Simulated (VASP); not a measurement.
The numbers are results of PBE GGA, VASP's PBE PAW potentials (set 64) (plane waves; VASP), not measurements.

A VASP calculation is set up with these files.

**INCAR**
```
SYSTEM = Fe
PREC = Accurate
ENCUT = 400
EDIFF = 1E-6
NELM = 100
ALGO = Normal
LREAL = .FALSE.
LASPH = .TRUE.
ISMEAR = 1
SIGMA = 0.1
GGA = PE
LMAXMIX = 4
ISPIN = 1
LORBIT = 10
LWAVE = .FALSE.
LCHARG = .FALSE.
ISIF = 2
```

KPOINTS:
```
kpoints
0
Gamma
  16 16 16
```

File POSCAR:
```
Fe
1
   -1.4710440000     1.4414660000     1.4702820000
    1.4710440000    -1.4414660000     1.4702820000
    1.4710440000     1.4414660000    -1.4702820000
Fe
1
Direct
  0.0000000000   0.0000000000   0.0000000000
```

POTCAR, in this order: Fe (PBE.64 set). Program: vasp_std.

What VASP printed:

OSZICAR:
```
       N       E                     dE             d eps       ncg     rms          rms(c)
DAV:   1     0.100611324578E+02    0.10061E+02   -0.37534E+03 10248   0.102E+03
DAV:   2    -0.896994808915E+01   -0.19031E+02   -0.18614E+02 10144   0.116E+02
DAV:   3    -0.909214951982E+01   -0.12220E+00   -0.12208E+00 13040   0.131E+01
DAV:   4    -0.909278878825E+01   -0.63927E-03   -0.63924E-03 11688   0.783E-01
DAV:   5    -0.909279547801E+01   -0.66898E-05   -0.66893E-05 13080   0.598E-02    0.103E+01
DAV:   6    -0.776481616238E+01    0.13280E+01   -0.19598E+01 10104   0.738E+01    0.380E+00
DAV:   7    -0.754942179968E+01    0.21539E+00   -0.19387E+00 10056   0.218E+01    0.796E-01
DAV:   8    -0.753683035642E+01    0.12591E-01   -0.19984E-02 13904   0.174E+00    0.310E-01
DAV:   9    -0.753339920437E+01    0.34312E-02   -0.23964E-03 13336   0.401E-01    0.650E-02
DAV:  10    -0.753340587537E+01   -0.66710E-05   -0.24428E-05 12216   0.475E-02    0.432E-02
DAV:  11    -0.753340731524E+01   -0.14399E-05   -0.10323E-06  6872   0.108E-02    0.553E-03
DAV:  12    -0.753340682039E+01    0.49485E-06   -0.12014E-07  5536   0.686E-03
   1 F= -.75334068E+01 E0= -.75333530E+01  d E =-.161493E-03
```

File OUTCAR:
```
------------------------ aborting loop because EDIFF is reached ----------------------------------------
  FORCE on cell =-STRESS in cart. coord.  units (eV):
  Direction    XX          YY          ZZ          XY          YZ          ZX
  --------------------------------------------------------------------------------------
  Total       -2.3867129     -2.6338335     -2.3976652      0.0000000      0.0000000      0.0000000
  in kB     -306.6338268   -338.3827435   -308.0409227      0.0000000      0.0000000      0.0000000
  external PRESSURE =    -317.6858310 kB  Pullay stress =       0.0000000 kB
  volume of cell :       12.47
      direct lattice vectors                 reciprocal lattice vectors
    -1.471044000  1.441466000  1.470282000     0.000000000  0.346869090  0.340070816
     1.471044000 -1.441466000  1.470282000     0.339894660  0.000000000  0.340070816
     1.471044000  1.441466000 -1.470282000     0.339894660  0.346869090  0.000000000
 POSITION                                       TOTAL-FORCE (eV/Angst)
 -----------------------------------------------------------------------------------
      0.00000      0.00000      0.00000         0.000000      0.000000      0.000000
 -----------------------------------------------------------------------------------
    total drift:                                0.000000     -0.000000      0.000000
  FREE ENERGIE OF THE ION-ELECTRON SYSTEM (eV)
  ---------------------------------------------------
  free  energy   TOTEN  =        -7.5334068204 eV

  energy  without entropy=       -7.5332453273  energy(sigma->0) =       -7.53335299

 total charge

# of ion       s       p       d       tot
------------------------------------------
    1        0.439   0.449   6.195   7.084
```
(Selected blocks of OUTCAR.)

The compound is Fe in the bcc structure. The cell was not relaxed at this level, and it is slightly strained from cubic to body-centred orthorhombic. The run is one of a series of settings (ISPIN = 1, the spin start removed against the base run), some of them coarse on purpose. The run is not spin-polarised, so no magnetic state was tried.
